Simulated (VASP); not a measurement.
These are vdW-DF-cx, VASP's PBE PAW potentials (set 64) (plane waves; VASP) values and carry that method's errors.

The input files of a VASP run:

INCAR:
```
! general
SYSTEM    =  EuS
PREC      =  Accurate
ENCUT     =  520
LREAL     =  .FALSE.
LASPH     =  .TRUE.

! electronic loop
EDIFF     =  1E-7
NELM      =  100
ALGO      =  Normal
LMAXMIX   =  6

! smearing
ISMEAR    =  0
SIGMA     =  0.05

! functional
GGA       =  CX
LUSE_VDW  =  .TRUE.
AGGAC     =  0.0

! ions
ISIF      =  2

! output
LWAVE     =  .FALSE.
LCHARG    =  .FALSE.
```

**KPOINTS**
```
Automatic
0
gamma
8 8 8
0 0 0
```

File POSCAR:
```
EuS
5.8544470
  0.0000000000   0.4999999830   0.4999999830
  0.4999999830   0.0000000000   0.4999999830
  0.4999999830   0.4999999830   0.0000000000
Eu S
1 1
direct
  0.0000000000   0.0000000000   0.0000000000
  0.5000000000   0.5000000000   0.5000000000
```

POTCAR, in this order: Eu_2 S (PBE.64 set). Program: vasp_std.

Output of the run:

### OUTCAR
```
 ion  position               nearest neighbor table
   1  0.000  0.000  0.000-   2 2.93   2 2.93   2 2.93   2 2.93   2 2.93   2 2.93
   2  0.500  0.500  0.500-   1 2.93   1 2.93   1 2.93   1 2.93   1 2.93   1 2.93
  LATTYP: Found a face centered cubic cell.
 ALAT       =     5.8544468008
 Subroutine PRICEL returns:
 Original cell was already a primitive cell.
 Subroutine GETGRP returns: Found 48 space group operations
The static configuration has the point symmetry O_h .
The dynamic configuration has the point symmetry O_h .
 Subroutine INISYM returns: Found 48 space group operations
 Subroutine IBZKPT returns following result:
 Found     29 irreducible k-points:

 Following reciprocal coordinates:
            Coordinates               Weight
  0.000000  0.000000  0.000000      1.000000
  0.125000  0.000000  0.000000      8.000000
  0.250000  0.000000  0.000000      8.000000
  0.375000  0.000000  0.000000      8.000000
  0.500000  0.000000  0.000000      4.000000
  0.125000  0.125000  0.000000      6.000000
  0.250000  0.125000  0.000000     24.000000
  0.375000  0.125000  0.000000     24.000000
  0.500000  0.125000  0.000000     24.000000
 -0.375000  0.125000  0.000000     24.000000
 -0.250000  0.125000  0.000000     24.000000
 -0.125000  0.125000  0.000000     12.000000
  0.250000  0.250000  0.000000      6.000000
  0.375000  0.250000  0.000000     24.000000
  0.500000  0.250000  0.000000     24.000000
 -0.375000  0.250000  0.000000     24.000000
 -0.250000  0.250000  0.000000     12.000000
  0.375000  0.375000  0.000000      6.000000
  0.500000  0.375000  0.000000     24.000000
 -0.375000  0.375000  0.000000     12.000000
  0.500000  0.500000  0.000000      3.000000
  0.375000  0.250000  0.125000     24.000000
  0.500000  0.250000  0.125000     48.000000
 -0.375000  0.250000  0.125000     24.000000
...
```

**OSZICAR**
```
       N       E                     dE             d eps       ncg     rms          rms(c)
DAV:   1     0.780307964988E+02    0.78031E+02   -0.58210E+03   646   0.112E+03
DAV:   2    -0.348319928690E+00   -0.78379E+02   -0.74551E+02   955   0.297E+02
DAV:   3    -0.718360206544E+01   -0.68353E+01   -0.67049E+01  1026   0.679E+01
DAV:   4    -0.730710816180E+01   -0.12351E+00   -0.12315E+00  1020   0.801E+00
DAV:   5    -0.730912196615E+01   -0.20138E-02   -0.20128E-02   991   0.103E+00    0.141E+01
DAV:   6    -0.704757385813E+01    0.26155E+00   -0.81125E-01  1028   0.531E+00    0.981E+00
DAV:   7    -0.706341264219E+01   -0.15839E-01   -0.16023E-01  1108   0.271E+00    0.292E+00
DAV:   8    -0.706437729583E+01   -0.96465E-03   -0.23664E-02  1006   0.105E+00    0.987E-02
DAV:   9    -0.706467589911E+01   -0.29860E-03   -0.70556E-04   830   0.231E-01    0.111E-01
DAV:  10    -0.706492678255E+01   -0.25088E-03   -0.36460E-04   820   0.145E-01    0.610E-02
DAV:  11    -0.706492001618E+01    0.67664E-05   -0.55301E-05  1049   0.515E-02    0.177E-02
DAV:  12    -0.706492091155E+01   -0.89537E-06   -0.28441E-06   804   0.136E-02    0.125E-02
DAV:  13    -0.706492090241E+01    0.91346E-08   -0.62672E-07  1097   0.797E-03
   1 F= -.70649209E+01 E0= -.70649209E+01  d E =-.895870E-15
```

**OUTCAR**
```
------------------------ aborting loop because EDIFF is reached ----------------------------------------
  FORCE on cell =-STRESS in cart. coord.  units (eV):
  Direction    XX          YY          ZZ          XY          YZ          ZX
  --------------------------------------------------------------------------------------
  Total       -0.5582918     -0.5582918     -0.5582918      0.0000000      0.0000000      0.0000000
  in kB      -17.8309412    -17.8309412    -17.8309412      0.0000000      0.0000000      0.0000000
  external PRESSURE =     -17.8309412 kB  Pullay stress =       0.0000000 kB
  volume of cell :       50.16
      direct lattice vectors                 reciprocal lattice vectors
     0.000000000  2.927223400  2.927223400    -0.170810332  0.170810332  0.170810332
     2.927223400  0.000000000  2.927223400     0.170810332 -0.170810332  0.170810332
     2.927223400  2.927223400  0.000000000     0.170810332  0.170810332 -0.170810332
  FREE ENERGIE OF THE ION-ELECTRON SYSTEM (eV)
  ---------------------------------------------------
  free  energy   TOTEN  =        -7.0649209024 eV

  energy  without entropy=       -7.0649209024  energy(sigma->0) =       -7.06492090
```
(Selected blocks of OUTCAR.)

The 4f electrons are frozen in the core of the lanthanide potential, so 4f levels, which can set the real gap, and their magnetism are missing.

The compound is EuS in the rock salt structure. This cell is one point of a volume scan, at 1.03 of the reference volume.
